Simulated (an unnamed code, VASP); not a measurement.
# SnO in two plane-wave programs, part 2 of 2

Aim: how closely do two programs agree when they are given the same cell, functional and k mesh? The cell is generated by rule, not measured, and may not be a known phase. The two relaxations start from unlike cells of this crystal (the structure described is the unnamed code's start), so only their ends are compared.

VASP 6.6.1 and the unnamed code.

So far: The structure; the unnamed code: relaxation of cell and atoms, PBEsol; VASP: relaxation of cell and atoms, PBEsol.

### Step 3. VASP: relaxation of cell and atoms, PBEsol (continued)

Level of this step: PBEsol; plane waves and PAW (Sn_d, O); invented cell (VASP).

Numbers of over 12 decimals in the logs are rounded to 6 here.

Parts of OUTCAR (step 3):

```text
ion  position               nearest neighbor table
   1  0.000  0.964  0.000-   4 2.25   4 2.25   3 2.71   3 2.71   3 2.71   3 2.71   2 3.11   2 3.11
                             2 3.65   2 3.65
   2  0.000  0.536  0.500-   3 2.25   3 2.25   4 2.71   4 2.71   4 2.71   4 2.71   1 3.11   1 3.11
                             1 3.65   1 3.65
   3  0.500  0.873  0.500-   2 2.25   2 2.25   1 2.71   1 2.71   1 2.71   1 2.71
   4  0.500  0.627  0.000-   1 2.25   1 2.25   2 2.71   2 2.71   2 2.71   2 2.71

  LATTYP: Found a simple orthorhombic cell.
 ALAT       =     2.9201569471
 B/A-ratio  =     1.5275057209
 C/A-ratio  =     1.7348682181

 Subroutine GETGRP returns: Found  8 space group operations
 (whereof  4 operations were pure point group operations)

The static configuration has the point symmetry C_2v.
 The point group associated with its full space group is D_2h.

 Found    175 irreducible k-points:

   k-points           NKPTS =    175   k-points in BZ     NKDIM =    175   number of bands    NBANDS=     26

   dimension x,y,z NGX =    24 NGY =   40 NGZ =   36
   dimension x,y,z NGXF=    48 NGYF=   80 NGZF=   72

   ENCUT  =  600.0 eV  44.10 Ry    6.64 a.u.   5.83 10.12  8.91*2*pi/ulx,y,z

   NELECT =      40.0000    total number of electrons

 k-points in reciprocal lattice and weights: Automatic mesh
   0.00000000  0.00000000  0.00000000       0.001
   0.08333333  0.00000000  0.00000000       0.003
   0.16666667  0.00000000  0.00000000       0.003
   0.25000000  0.00000000  0.00000000       0.003
   0.33333333  0.00000000  0.00000000       0.003
   0.41666667  0.00000000  0.00000000       0.003
   0.50000000  0.00000000  0.00000000       0.001
   0.00000000  0.12500000  0.00000000       0.003
   0.08333333  0.12500000  0.00000000       0.005
[...]
0.41666667  0.50000000  0.50000000       0.003
   0.50000000  0.50000000  0.50000000       0.001

 average (electrostatic) potential at core
       1 -99.7069       2 -99.7069       3 -67.9697       4 -67.9697

 E-fermi :   6.9364

 k-point     1 :       0.0000    0.0000    0.0000
  band No.  band energies     occupation
    ...
     16       2.2958      2.00000
     17       4.2626      2.00000
     18       4.8363      2.00000
     19       5.2588      2.00000
     20       5.8266      2.00000
     21       9.3046     -0.00000
     22      10.2836      0.00000
     23      12.4124      0.00000
     24      14.4861      0.00000
     25      15.2608      0.00000
    ...

 k-point     2 :       0.0833    0.0000    0.0000
  band No.  band energies     occupation
    ...
     16       2.3452      2.00000
     17       4.0903      2.00000
     18       4.8927      2.00000
     19       5.0650      2.00000
     20       5.8808      2.00000
     21       9.5027     -0.00000
     22      10.2148      0.00000
     23      12.4658      0.00000
     24      14.4720      0.00000
     25      15.0844      0.00000
    ...

 k-point     3 :       0.1667    0.0000    0.0000
  band No.  band energies     occupation
    ...
     16       2.5232      2.00000
     17       3.7777      2.00000
     18       4.5778      2.00000
     19       5.0494      2.00000
     20       6.0093      2.00000
     21       9.9211     -0.00000
     22       9.9705      0.00000
     23      12.6160      0.00000
     24      13.1899      0.00000
     25      13.6959      0.00000
    ...

  Total        0.0067765     -0.0003354     -0.0003354      0.0000000      0.0004357     -0.0000000
  in kB        0.1638414     -0.0081095     -0.0081095      0.0000000      0.0105345     -0.0000000
  external PRESSURE =       0.0492075 kB  Pullay stress =       0.0000000 kB

  energy-cutoff  :      600.00
  volume of cell :       66.27
      direct lattice vectors                 reciprocal lattice vectors
    -2.917024413 -0.000000000 -0.000000000    -0.342815095 -0.000000000  0.000000000
    -0.000000000 -3.615986701 -3.615986701     0.000000000 -0.138274845 -0.138274845
     0.000000000 -3.141202068  3.141202068    -0.000000000 -0.159174733  0.159174733

 POSITION                                       TOTAL-FORCE (eV/Angst)
 -----------------------------------------------------------------------------------
     -0.00000     -3.48378     -3.48378         0.000000      0.001995      0.001995
     -0.00000     -3.51081     -0.36960        -0.000000     -0.001995     -0.001995
     -1.45851     -4.72538     -1.58418        -0.000000     -0.002230     -0.002230
     -1.45851     -2.26920     -2.26920         0.000000      0.002230      0.002230
 -----------------------------------------------------------------------------------
    total drift:                               -0.000000     -0.000000     -0.000000

  FREE ENERGIE OF THE ION-ELECTRON SYSTEM (eV)
  ---------------------------------------------------
  free  energy   TOTEN  =       -21.8932112684 eV

  energy  without entropy=      -21.8934790470  energy(sigma->0) =      -21.89330053

 reached required accuracy - stopping structural energy minimisation

 total charge
# of ion       s       p       d       tot
------------------------------------------
    1        1.320   0.740  10.051  12.111
    2        1.320   0.740  10.051  12.111
    3        1.581   3.314   0.000   4.895
    4        1.581   3.314   0.000   4.895
--------------------------------------------------
tot          5.803   8.108  20.102  34.012

[... 3 further parts left out ...]
```

CONTCAR:

```
SnO
   1.00000000000000
    -2.9170244128696670   -0.0000000000000000   -0.0000000000000000
    -0.0000000000000000   -3.6159867006475723   -3.6159867006475723
     0.0000000000000000   -3.1412020683758866    3.1412020683758866
  Sn              O
     2     2
Direct
     0.0000000000000000    0.9634371113628964    0.0000000000000000
     0.0000000000000000    0.5365628886371036    0.5000000000000000
     0.5000000000000000    0.8724542673753516    0.5000000000000000
     0.5000000000000000    0.6275457326246484    0.0000000000000000
```

The run keeps the 8 symmetry operations of its start, so it cannot find a distortion of lower symmetry.

### Step 4. Differences

Known differences besides the potentials themselves: the cutoff is 420 eV in the unnamed code and 600 eV in VASP; the unnamed code makes its cores anew for this functional, VASP keeps those of its PBE data sets; the unnamed code adds a Pulay correction to the stress that steers its cell, VASP none. Total energies have different zeros and are not compared.

The two programs side by side:

```
                                         quantity  unnamed  VASP  difference
                                      volume (Å³)   67.15  66.27     +1.34 %
edge a after relaxation, in the typed setting (Å)   2.922  2.917     +0.19 %
edge b after relaxation, in the typed setting (Å)   5.102  5.114     -0.23 %
edge c after relaxation, in the typed setting (Å)   4.503  4.442     +1.38 %
```

### Step 5. What came out

| Quantity | Value |
| --- | --- |
| difference in edge c after relaxation, in the typed setting (relaxation of cell and atoms, PBEsol) | 1.4 % |

The difference in edge c after relaxation, in the typed setting is 1.4 % (relaxation of cell and atoms, PBEsol), beyond the 1.2 % picked in this series as the mark of a large difference, as far as the stopping tolerances let one tell. What causes the difference of the relaxation of cell and atoms, PBEsol pair stays open here. How closely two codes agree says nothing of how well the functional describes the real material.

[Lines on the potential files, build, host, timing and source positions are cut from VASP's logs without a mark.]

[Logs are printed without paths, hosts, clocks, repeated set-up lines and the standing remarks that a program may print on its own settings, such as how far it seeks lower states.]

[Hosts, paths, dates, database ids (printed as entryN), source tags and the programs' standing remarks are cut or masked in the printed files.]

[VASP runs that did not converge can be left out without a line of their own.]
